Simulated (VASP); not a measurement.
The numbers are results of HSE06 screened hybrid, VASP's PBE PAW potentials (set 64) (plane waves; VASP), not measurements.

VASP ran on this input.

File KPOINTS:
```
K-points
0
Gamma
2 2 2
```

INCAR:
```
SYSTEM = EuO
PREC = Accurate
ENCUT = 520
EDIFF = 1E-6
NELM = 100
ALGO = Normal
LREAL = .FALSE.
LASPH = .TRUE.
ISMEAR = 0
SIGMA = 0.05
GGA = PE
LMAXMIX = 6
LWAVE = .FALSE.
LCHARG = .FALSE.
ISIF = 2
HFSCREEN = 0.2
AEXX = 0.25
LHFCALC = .TRUE.
PRECFOCK = Fast
ISYM = 3
```

### POSCAR
```
EuO
5.24280
  0.0000000000   0.5000000000   0.5000000000
  0.5000000000   0.0000000000   0.5000000000
  0.5000000000   0.5000000000   0.0000000000
Eu O
1 1
Cartesian
  0.0000000000   0.0000000000   0.0000000000
  0.5000000000   0.5000000000   0.5000000000
```

POTCAR, in this order: Eu_2 O (PBE.64 set). Program: vasp_std.

What VASP printed:

**OUTCAR**
```
 ion  position               nearest neighbor table
   1  0.000  0.000  0.000-   2 2.62   2 2.62   2 2.62   2 2.62   2 2.62   2 2.62
   2  0.500  0.500  0.500-   1 2.62   1 2.62   1 2.62   1 2.62   1 2.62   1 2.62
  LATTYP: Found a face centered cubic cell.
 ALAT       =     5.2428000000
 Subroutine PRICEL returns:
 Original cell was already a primitive cell.
 Subroutine GETGRP returns: Found 48 space group operations
The static configuration has the point symmetry O_h .
The dynamic configuration has the point symmetry O_h .
 Subroutine INISYM returns: Found 48 space group operations
 Subroutine IBZKPT returns following result:
 Found      3 irreducible k-points:

 Following reciprocal coordinates:
            Coordinates               Weight
  0.000000  0.000000  0.000000      1.000000
  0.500000  0.000000  0.000000      4.000000
  0.500000  0.500000  0.000000      3.000000
 Subroutine IBZKPT_HF returns following result:
   k-points           NKPTS =      3   k-points in BZ     NKDIM =      8   number of bands    NBANDS=     11
   number of dos      NEDOS =    301   number of ions     NIONS =      2
   total plane-waves  NPLWV =  21952
   dimension x,y,z NGX =    28 NGY =   28 NGZ =   28
   dimension x,y,z NGXF=    56 NGYF=   56 NGZF=   56
...
```

File OSZICAR:
```
       N       E                     dE             d eps       ncg     rms          rms(c)
DAV:   1    -0.152067012524E+04   -0.15207E+04   -0.67739E+03    66   0.124E+03
DAV:   2    -0.161985729518E+04   -0.99187E+02   -0.92383E+02    83   0.320E+02
DAV:   3    -0.163685154206E+04   -0.16994E+02   -0.16521E+02   105   0.108E+02
DAV:   4    -0.163714089601E+04   -0.28935E+00   -0.28914E+00   116   0.147E+01
DAV:   5    -0.177271797822E+02    0.16194E+04   -0.28329E+00    94   0.231E+01    0.126E+01
DAV:   6    -0.148053707466E+02    0.29218E+01   -0.13068E+01    89   0.282E+01    0.113E+01
DAV:   7    -0.152439687465E+02   -0.43860E+00   -0.82571E-01    94   0.666E+00    0.845E+00
DAV:   8    -0.151417827984E+02    0.10219E+00   -0.25036E-01    89   0.429E+00    0.418E+00
DAV:   9    -0.151496923940E+02   -0.79096E-02   -0.51522E-02    97   0.187E+00    0.213E+00
DAV:  10    -0.151470731990E+02    0.26192E-02   -0.51430E-03   105   0.775E-01    0.138E+00
DAV:  11    -0.151476293748E+02   -0.55618E-03   -0.26710E-03    97   0.453E-01    0.925E-01
DAV:  12    -0.151480015950E+02   -0.37222E-03   -0.27819E-04    94   0.200E-01    0.552E-01
DAV:  13    -0.151482170846E+02   -0.21549E-03   -0.17473E-04    91   0.143E-01    0.315E-01
DAV:  14    -0.151483353103E+02   -0.11823E-03   -0.37967E-05    94   0.738E-02    0.190E-01
DAV:  15    -0.151483942974E+02   -0.58987E-04   -0.22266E-05    91   0.495E-02    0.117E-01
DAV:  16    -0.151484251088E+02   -0.30811E-04   -0.88803E-06    94   0.308E-02    0.711E-02
DAV:  17    -0.151484391097E+02   -0.14001E-04   -0.35992E-06    75   0.197E-02    0.422E-02
DAV:  18    -0.151484455358E+02   -0.64261E-05   -0.17006E-06    83   0.134E-02    0.251E-02
DAV:  19    -0.151484489278E+02   -0.33920E-05   -0.76716E-07    69   0.861E-03    0.151E-02
DAV:  20    -0.151484504299E+02   -0.15021E-05   -0.36651E-07    69   0.577E-03    0.917E-03
DAV:  21    -0.151484512425E+02   -0.81259E-06   -0.15359E-07    45   0.375E-03
   1 F= -.15148451E+02 E0= -.15148451E+02  d E =-.143471E-13
```

OUTCAR:
```
------------------------ aborting loop because EDIFF is reached ----------------------------------------
  FORCE on cell =-STRESS in cart. coord.  units (eV):
  Direction    XX          YY          ZZ          XY          YZ          ZX
  --------------------------------------------------------------------------------------
  Total       -3.4464246     -3.4464246     -3.4464246      0.0000000     -0.0000000      0.0000000
  in kB     -153.2672923   -153.2672923   -153.2672923      0.0000000     -0.0000000      0.0000000
  external PRESSURE =    -153.2672923 kB  Pullay stress =       0.0000000 kB
  volume of cell :       36.03
      direct lattice vectors                 reciprocal lattice vectors
     0.000000000  2.621400000  2.621400000    -0.190737774  0.190737774  0.190737774
     2.621400000  0.000000000  2.621400000     0.190737774 -0.190737774  0.190737774
     2.621400000  2.621400000  0.000000000     0.190737774  0.190737774 -0.190737774
  FREE ENERGIE OF THE ION-ELECTRON SYSTEM (eV)
  ---------------------------------------------------
  free  energy   TOTEN  =       -15.1484512425 eV

  energy  without entropy=      -15.1484512425  energy(sigma->0) =      -15.14845124

  exchange ACFDT corr.  =         0.00000000  see jH, gK, PRB 81, 115126
```
(Selected blocks of OUTCAR.)

The 4f electrons are frozen in the core of the lanthanide potential, so 4f levels, which can set the real gap, and their magnetism are missing.

The compound is EuO in the rock salt structure. The cell was not relaxed at this level. The k-mesh is coarse (spacing up to 1.04 per Å, 2π included), so the numbers may not be converged in it.
